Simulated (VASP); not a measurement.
Level of theory: PBEsol GGA, VASP's PBE PAW potentials (set 64) (plane waves; VASP).

VASP input:

INCAR:
```
SYSTEM = BaMgF4
PREC = Accurate
ENCUT = 520
EDIFF = 1E-7
NELM = 100
ALGO = Normal
LREAL = .FALSE.
LASPH = .TRUE.
ISMEAR = 0
SIGMA = 0.01
GGA = PS
LMAXMIX = 4
LWAVE = .FALSE.
LCHARG = .FALSE.
LCALCPOL = .TRUE.
DIPOL = 0.123 0.137 0.151
ISIF = 2
```

POSCAR:
```
BaMgF4
1.0
  2.0544095183  -7.2650471231   0.0000000000
  2.0544095183   7.2650471231   0.0000000000
  0.0000000000   0.0000000000   5.8343285397
Ba Mg F
2 2 8
direct
  0.6494157534   0.3505842466   0.1779933855
  0.3505842466   0.6494157534   0.6779933855
  0.9153036875   0.0846963125   0.1842276335
  0.0846963125   0.9153036875   0.6842276335
  0.4215776134   0.5784223866   0.1859438100
  0.5784223866   0.4215776134   0.6859438100
  0.8169801179   0.1830198821   0.4083414693
  0.1830198821   0.8169801179   0.9083414693
  0.0040535025   0.9959464975  -0.0560623199
  0.9959464975   0.0040535025   0.4439376801
  0.1782776641   0.8217223359   0.4490360218
  0.8217223359   0.1782776641   0.9490360218
```

### KPOINTS
```
Automatic mesh
0
Gamma
6 6 5
0 0 0
```

POTCAR, in this order: Ba_sv Mg F (PBE.64 set). Program: vasp_std.

What VASP printed:

**OSZICAR**
```
       N       E                     dE             d eps       ncg     rms          rms(c)
DAV:   1     0.581221709161E+03    0.58122E+03   -0.42856E+04  3744   0.156E+03
DAV:   2    -0.346590442005E+02   -0.61588E+03   -0.60048E+03  4800   0.350E+02
DAV:   3    -0.710846230193E+02   -0.36426E+02   -0.36261E+02  4336   0.922E+01
DAV:   4    -0.723782008361E+02   -0.12936E+01   -0.12926E+01  5440   0.139E+01
DAV:   5    -0.723899083861E+02   -0.11708E-01   -0.11707E-01  4320   0.155E+00    0.139E+01
DAV:   6    -0.675855832671E+02    0.48043E+01   -0.23218E+01  4288   0.244E+01    0.615E+00
DAV:   7    -0.676200984017E+02   -0.34515E-01   -0.11303E+00  5000   0.486E+00    0.348E+00
DAV:   8    -0.676369551618E+02   -0.16857E-01   -0.16754E-01  4312   0.280E+00    0.683E-01
DAV:   9    -0.676408906886E+02   -0.39355E-02   -0.27406E-02  4328   0.110E+00    0.206E-01
DAV:  10    -0.676446800345E+02   -0.37893E-02   -0.13179E-02  4872   0.724E-01    0.142E-01
DAV:  11    -0.676448579100E+02   -0.17788E-03   -0.24280E-03  4416   0.398E-01    0.402E-02
DAV:  12    -0.676449594915E+02   -0.10158E-03   -0.33786E-04  4288   0.136E-01    0.123E-02
DAV:  13    -0.676449702437E+02   -0.10752E-04   -0.71334E-05  4640   0.478E-02    0.112E-02
DAV:  14    -0.676449728948E+02   -0.26511E-05   -0.23286E-05  4288   0.349E-02    0.480E-03
DAV:  15    -0.676449728240E+02    0.70807E-07   -0.33157E-06  4384   0.140E-02    0.122E-03
DAV:  16    -0.676449728925E+02   -0.68426E-07   -0.53859E-07  3952   0.391E-03
   1 F= -.67644973E+02 E0= -.67644973E+02  d E =-.758968E-23
```

### OUTCAR
```
------------------------ aborting loop because EDIFF is reached ----------------------------------------
  FORCE on cell =-STRESS in cart. coord.  units (eV):
  Direction    XX          YY          ZZ          XY          YZ          ZX
  --------------------------------------------------------------------------------------
  Total        0.3705765      0.7256233      0.3291331      0.0000000      0.0000000      0.0000000
  in kB        3.4091187      6.6753719      3.0278600      0.0000000      0.0000000      0.0000000
  external PRESSURE =       4.3707835 kB  Pullay stress =       0.0000000 kB
  volume of cell :      174.16
      direct lattice vectors                 reciprocal lattice vectors
     2.054409518 -7.265047123  0.000000000     0.243378935 -0.068822678  0.000000000
     2.054409518  7.265047123  0.000000000     0.243378935  0.068822678  0.000000000
     0.000000000  0.000000000  5.834328540     0.000000000  0.000000000  0.171399330
 POSITION                                       TOTAL-FORCE (eV/Angst)
 -----------------------------------------------------------------------------------
      2.05441     -2.17102      1.03847         0.000000      0.147146     -0.038596
      2.05441      2.17102      3.95564         0.000000     -0.147146     -0.038596
      2.05441     -6.03440      1.07484         0.000000      0.085548      0.022474
      2.05441      6.03440      3.99201         0.000000     -0.085548      0.022474
      2.05441      1.13948      1.08486         0.000000      0.111686      0.010588
      2.05441     -1.13948      4.00202         0.000000     -0.111686      0.010588
      2.05441     -4.60575      2.38240         0.000000      0.425843      0.223600
      2.05441      4.60575      5.29956         0.000000     -0.425843      0.223600
      2.05441      7.20615      5.50724         0.000000     -0.086872      0.043473
      2.05441     -7.20615      2.59008         0.000000      0.086872      0.043473
      2.05441      4.67466      2.61982         0.000000     -0.384654     -0.261540
      2.05441     -4.67466      5.53699         0.000000      0.384654     -0.261540
 -----------------------------------------------------------------------------------
    total drift:                               -0.000001      0.000000     -0.000331
  FREE ENERGIE OF THE ION-ELECTRON SYSTEM (eV)
  ---------------------------------------------------
  free  energy   TOTEN  =       -67.6449728925 eV

  energy  without entropy=      -67.6449728925  energy(sigma->0) =      -67.64497289

            Ionic dipole moment: p[ion]=(   -13.96998    -8.13685   -40.61624 ) |e| Angst

 Total electronic dipole moment: p[elc]=(    -0.00000     0.00000    -3.76963 ) |e| Angst
```
(Selected blocks of OUTCAR.)

The structure comes from a computed database's BaMgF4 entry (Cmc2_1); how it stands against other phases isn't given here. It was relaxed first, and its atoms were then displaced along a path towards a centrosymmetric structure, so this is not the relaxed geometry and sizeable forces remain.
